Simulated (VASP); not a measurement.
All values below come from PBE GGA with D4 dispersion, VASP's PBE PAW potentials (set 64) (plane waves; VASP).

VASP input:

### INCAR
```
EDIFF = 1E-7
LCHARG = .False.
ALGO = Normal   ! blocked Davidson
LMAXMIX = 4   ! l cut-off of mixed one-centre charges
ISIF = 2   ! forces and stress, cell fixed
LREAL = .False.   ! projection in real space or not
NELM = 100
ENCUT = 520   ! plane-wave cut-off (eV)
ISMEAR = 1
GGA = PE   ! PBE
LWAVE = .False.
SYSTEM = TiN
LASPH = .True.
PREC = Accurate
SIGMA = 0.1
IVDW = 13   ! D4
```

File POSCAR:
```
TiN
1.0
  0.0000000000   2.1280541439   2.1280541439
  2.1280541439   0.0000000000   2.1280541439
  2.1280541439   2.1280541439   0.0000000000
Ti N
1 1
Cart
  0.0000000000   0.0000000000   0.0000000000
  2.1280541439   2.1280541439   2.1280541439
```

### KPOINTS
```
Automatic mesh
0
Gamma
15 15 15
0 0 0
```

POTCAR, in this order: Ti_sv N (PBE.64 set). Program: vasp_std.

Output of the run:

File OSZICAR:
```
       N       E                     dE             d eps       ncg     rms          rms(c)
DAV:   1     0.143269782642E+03    0.14327E+03   -0.89041E+03  2888   0.168E+03
DAV:   2    -0.114618668577E+02   -0.15473E+03   -0.14822E+03  3012   0.420E+02
DAV:   3    -0.241971868943E+02   -0.12735E+02   -0.12264E+02  3540   0.118E+02
DAV:   4    -0.248079349605E+02   -0.61075E+00   -0.60976E+00  4040   0.249E+01
DAV:   5    -0.248227727749E+02   -0.14838E-01   -0.14837E-01  3676   0.346E+00    0.182E+01
DAV:   6    -0.199630583311E+02    0.48597E+01   -0.32098E+01  3536   0.711E+01    0.666E+00
DAV:   7    -0.196707752928E+02    0.29228E+00   -0.35061E+00  3472   0.238E+01    0.476E+00
DAV:   8    -0.197226505277E+02   -0.51875E-01   -0.10315E+00  3164   0.146E+01    0.328E+00
DAV:   9    -0.196426506899E+02    0.80000E-01   -0.21072E-01  3144   0.706E+00    0.112E+00
DAV:  10    -0.196383307400E+02    0.43199E-02   -0.77263E-02  3208   0.413E+00    0.547E-01
DAV:  11    -0.196367489155E+02    0.15818E-02   -0.76249E-03  3352   0.126E+00    0.134E-01
DAV:  12    -0.196366527830E+02    0.96133E-04   -0.97727E-04  4012   0.481E-01    0.367E-02
DAV:  13    -0.196366480544E+02    0.47286E-05   -0.11362E-04  3640   0.152E-01    0.129E-02
DAV:  14    -0.196366477231E+02    0.33126E-06   -0.64191E-06  3376   0.308E-02    0.220E-03
DAV:  15    -0.196366477089E+02    0.14281E-07   -0.51781E-07  3488   0.878E-03
   1 F= -.20266749E+02 E0= -.20266863E+02  d E =0.342069E-03
```

**OUTCAR**
```
------------------------ aborting loop because EDIFF is reached ----------------------------------------
  Edisp (eV):   -0.63010
  FORCE on cell =-STRESS in cart. coord.  units (eV):
  Direction    XX          YY          ZZ          XY          YZ          ZX
  --------------------------------------------------------------------------------------
  Total      -0.96129    -0.96129    -0.96129     0.00000    -0.00000     0.00000
  in kB     -79.90751   -79.90751   -79.90751     0.00000    -0.00000     0.00000
  external pressure =      -79.91 kB  Pullay stress =        0.00 kB
  volume of cell :       19.27
      direct lattice vectors                 reciprocal lattice vectors
     0.000000000  2.128054144  2.128054144    -0.234956428  0.234956428  0.234956428
     2.128054144  0.000000000  2.128054144     0.234956428 -0.234956428  0.234956428
     2.128054144  2.128054144  0.000000000     0.234956428  0.234956428 -0.234956428
 POSITION                                       TOTAL-FORCE (eV/Angst)
 -----------------------------------------------------------------------------------
      0.00000      0.00000      0.00000        -0.000000     -0.000000     -0.000000
      2.12805      2.12805      2.12805         0.000000      0.000000      0.000000
 -----------------------------------------------------------------------------------
    total drift:                                0.000000     -0.000000     -0.000000
  FREE ENERGIE OF THE ION-ELECTRON SYSTEM (eV)
  ---------------------------------------------------
  free  energy   TOTEN  =       -20.2667485602 eV

  energy  without entropy=      -20.2670906288  energy(sigma->0) =      -20.26686258
```
(Selected blocks of OUTCAR.)

The compound is TiN in the rock salt structure. This cell is one point of a volume scan, at 1.03 of the reference volume. The electron count is odd and the run is not spin-polarised, which forces a metal.
